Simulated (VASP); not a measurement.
Method: PBEsol GGA, VASP's PBE PAW potentials (set 64) (plane waves; VASP 6.6.1).

A VASP calculation is set up with these files.

**KPOINTS**
```
k-points along high-symmetry lines
10
Line-mode
Reciprocal
  0.000000   0.000000   0.000000 ! GAMMA
 -0.272007   0.272007   0.000000 ! C

 -0.727993  -0.272007   0.000000 ! C_2
 -0.500000  -0.500000   0.000000 ! Y_2

 -0.500000  -0.500000   0.000000 ! Y_2
  0.000000   0.000000   0.000000 ! GAMMA

  0.000000   0.000000   0.000000 ! GAMMA
 -0.500000  -0.500000   0.500000 ! M_2

 -0.500000  -0.500000   0.500000 ! M_2
 -0.729036  -0.270964   0.500000 ! D

 -0.270964   0.270964   0.500000 ! D_2
  0.000000   0.000000   0.500000 ! A

  0.000000   0.000000   0.500000 ! A
  0.000000   0.000000   0.000000 ! GAMMA

 -0.500000   0.000000   0.500000 ! L_2
  0.000000   0.000000   0.000000 ! GAMMA

  0.000000   0.000000   0.000000 ! GAMMA
 -0.500000   0.000000   0.000000 ! V_2
```

**INCAR**
```
SYSTEM=Nb2O5
PREC=Accurate; ENCUT=520; LREAL=F
LASPH=T; ICHARG=11
EDIFF=1E-7; NELM=100; ALGO=Normal
LMAXMIX=4
ISMEAR=0; SIGMA=0.05
GGA=PS
LWAVE=F; LCHARG=F; LORBIT=11
```

POSCAR:
```
Nb2O5
6.712810
  0.9586631285  -0.2845390397   0.0016161246
  0.9586631285   0.2845390397   0.0016161246
 -0.0076713748   0.0000000000   0.5883927200
Nb O
2 5
direct
  0.8534272615   0.8534272615   0.9383447320
  0.1465727385   0.1465727385   0.0616552680
  0.8510465266   0.8510465266   0.4854193244
  0.1489534734   0.1489534734   0.5145806756
  0.0000000000   0.0000000000   0.0000000000
  0.6848252233   0.6848252233   0.0051356474
  0.3151747767   0.3151747767   0.9948643526
```

POTCAR, in this order: Nb_sv O (PBE.64 set). Program: vasp_std. Read from the step before: CHGCAR.

The resulting files:

### OSZICAR
```
       N       E                     dE             d eps       ncg     rms          rms(c)
DAV:   1     0.629360807331E+03    0.62936E+03   -0.31608E+04  5956   0.169E+03
DAV:   2    -0.475459869742E+01   -0.63412E+03   -0.62332E+03  7699   0.608E+02
DAV:   3    -0.592924036701E+02   -0.54538E+02   -0.53592E+02  9320   0.148E+02
DAV:   4    -0.636761383153E+02   -0.43837E+01   -0.43734E+01  9984   0.376E+01
DAV:   5    -0.638376159935E+02   -0.16148E+00   -0.16141E+00  9416   0.557E+00
DAV:   6    -0.638404962363E+02   -0.28802E-02   -0.28794E-02  9792   0.926E-01
DAV:   7    -0.638405762702E+02   -0.80034E-04   -0.80017E-04  8430   0.123E-01
DAV:   8    -0.638405821354E+02   -0.58653E-05   -0.58648E-05 11144   0.311E-02
DAV:   9    -0.638405823391E+02   -0.20363E-06   -0.20358E-06  7380   0.424E-03
DAV:  10    -0.638405823585E+02   -0.19473E-07   -0.19496E-07  5384   0.117E-03
   1 F= -.63840582E+02 E0= -.63840582E+02  d E =-.405679E-17
```

### OUTCAR
```
 val. band max:        2.7632125672   @ k =  -0.5000   0.0000   0.5000

 cond. band min:       4.8810734597   @ k =  -0.5000  -0.5000   0.0000



 k-point     1 :       0.0000    0.0000    0.0000
  band No.  band energies     occupation
      1     -51.9118      2.00000
      2     -51.8862      2.00000
      3     -28.3603      2.00000
      4     -28.1062      2.00000
      5     -28.0949      2.00000
      6     -28.0876      2.00000
      7     -28.0154      2.00000
      8     -28.0005      2.00000
      9     -15.0559      2.00000
     10     -14.4553      2.00000
     11     -13.7375      2.00000
     12     -13.6497      2.00000
     13     -13.6437      2.00000
     14      -1.9602      2.00000
     15      -1.8711      2.00000
     16      -1.7162      2.00000
     17      -0.2090      2.00000
     18      -0.1410      2.00000
     19       0.4003      2.00000
     20       0.6491      2.00000
     21       0.8222      2.00000
     22       0.9900      2.00000
     23       1.2608      2.00000
     24       1.3311      2.00000
     25       1.6023      2.00000
     26       1.7695      2.00000
     27       1.8138      2.00000
     28       2.0787      2.00000
     29       5.1536      0.00000
     30       5.3962      0.00000
     31       5.7410      0.00000
     32       7.0793      0.00000
     33       7.2076      0.00000

 k-point     2 :      -0.0302    0.0302    0.0000
  band No.  band energies     occupation
      1     -51.9115      2.00000
      2     -51.8863      2.00000
      3     -28.3601      2.00000
      4     -28.1077      2.00000
      5     -28.1020      2.00000
      6     -28.0879      2.00000
      7     -28.0204      2.00000
      8     -27.9993      2.00000
      9     -15.0271      2.00000
     10     -14.4263      2.00000
     11     -13.7340      2.00000
     12     -13.6501      2.00000
     13     -13.6408      2.00000
     14      -2.0020      2.00000
     15      -1.9603      2.00000
     16      -1.6615      2.00000
...
```

The density is held fixed in this step, so its total energy and stress have no physical meaning.

The structure comes from a computed database's Nb2O5 entry (C2/m); how it stands against other phases isn't given here. It was relaxed first.
